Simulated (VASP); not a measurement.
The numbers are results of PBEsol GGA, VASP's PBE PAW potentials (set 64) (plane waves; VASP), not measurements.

VASP ran on this input.

### POSCAR
```
Al2ZnSe4
1
   -2.7667990000     2.7667990000     5.4250410000
    2.7667990000    -2.7667990000     5.4250410000
    2.7667990000     2.7667990000    -5.4250410000
Al Zn Se
2 1 4
Direct
  0.2500000000   0.7500000000   0.5000000000
  0.5000000000   0.5000000000   0.0000000000
  0.0000000000   0.0000000000   0.0000000000
  0.3931800000   0.8821900000   0.0127300000
  0.1178100000   0.1305400000   0.5109900000
  0.8694600000   0.3804500000   0.9872700000
  0.6195500000   0.6068200000   0.4890100000
```

File KPOINTS:
```
Automatic
0
Gamma
4 4 4
0 0 0
```

### INCAR
```
! general
SYSTEM  = Al2ZnSe4
PREC    = Accurate
ENCUT   = 300
LREAL   = F
LASPH   = T

! electronic loop
EDIFF   = 1E-6
NELM    = 100
ALGO    = Normal
LMAXMIX = 4

! smearing
ISMEAR  = 0
SIGMA   = 0.01

! functional
GGA     = PS

! ions
ISIF    = 2

! output
LWAVE   = F
LCHARG  = F
```

POTCAR, in this order: Al Zn Se (PBE.64 set). Program: vasp_std.

Output

**OSZICAR**
```
       N       E                     dE             d eps       ncg     rms          rms(c)
DAV:   1     0.186545892649E+03    0.18655E+03   -0.13230E+04   700   0.101E+03
DAV:   2    -0.157466473833E+02   -0.20229E+03   -0.19843E+03   858   0.232E+02
DAV:   3    -0.314375837116E+02   -0.15691E+02   -0.15663E+02   833   0.713E+01
DAV:   4    -0.316681701236E+02   -0.23059E+00   -0.23042E+00   904   0.963E+00
DAV:   5    -0.316712460753E+02   -0.30760E-02   -0.30749E-02   887   0.107E+00    0.813E+00
DAV:   6    -0.307569552734E+02    0.91429E+00   -0.21908E+00  1028   0.442E+01    0.582E+00
DAV:   7    -0.306970698992E+02    0.59885E-01   -0.16977E+00   813   0.657E+00    0.218E+00
DAV:   8    -0.306876174084E+02    0.94525E-02   -0.51245E-02   868   0.233E+00    0.857E-01
DAV:   9    -0.306871370653E+02    0.48034E-03   -0.10573E-02   992   0.140E+00    0.143E-01
DAV:  10    -0.306871820899E+02   -0.45025E-04   -0.96227E-04   834   0.445E-01    0.737E-02
DAV:  11    -0.306872792794E+02   -0.97189E-04   -0.26349E-04   890   0.120E-01    0.293E-02
DAV:  12    -0.306872893334E+02   -0.10054E-04   -0.26460E-05   884   0.463E-02    0.164E-02
DAV:  13    -0.306872907550E+02   -0.14216E-05   -0.10980E-05   838   0.607E-02    0.372E-03
DAV:  14    -0.306872910140E+02   -0.25902E-06   -0.11687E-06   451   0.160E-02
   1 F= -.30687291E+02 E0= -.30687291E+02  d E =-.175582E-17
```

File OUTCAR:
```
------------------------ aborting loop because EDIFF is reached ----------------------------------------
  FORCE on cell =-STRESS in cart. coord.  units (eV):
  Direction    XX          YY          ZZ          XY          YZ          ZX
  --------------------------------------------------------------------------------------
  Total        0.9447700      0.9447700      0.7811518      0.0000013      0.0000000     -0.0000000
  in kB        9.1120996      9.1120996      7.5340379      0.0000130      0.0000000     -0.0000000
  external PRESSURE =       8.5860791 kB  Pullay stress =       0.0000000 kB
  volume of cell :      166.12
      direct lattice vectors                 reciprocal lattice vectors
    -2.766799000  2.766799000  5.425041000     0.000000000  0.180714248  0.092165202
     2.766799000 -2.766799000  5.425041000     0.180714248  0.000000000  0.092165202
     2.766799000  2.766799000 -5.425041000     0.180714248  0.180714248  0.000000000
  FREE ENERGIE OF THE ION-ELECTRON SYSTEM (eV)
  ---------------------------------------------------
  free  energy   TOTEN  =       -30.6872910140 eV

  energy  without entropy=      -30.6872910140  energy(sigma->0) =      -30.68729101
```
(Selected blocks of OUTCAR.)

At this cut-off the stress carries a Pulay error, which pulls relaxed volumes low.

The structure comes from a computed database's Al2ZnSe4 entry (I-4); how it stands against other phases isn't given here. The cell was not relaxed at this level. The run is one of a series of settings (GGA = PS, POTCAR Al Zn Se (PBE.64 set) against the base run), some of them coarse on purpose.
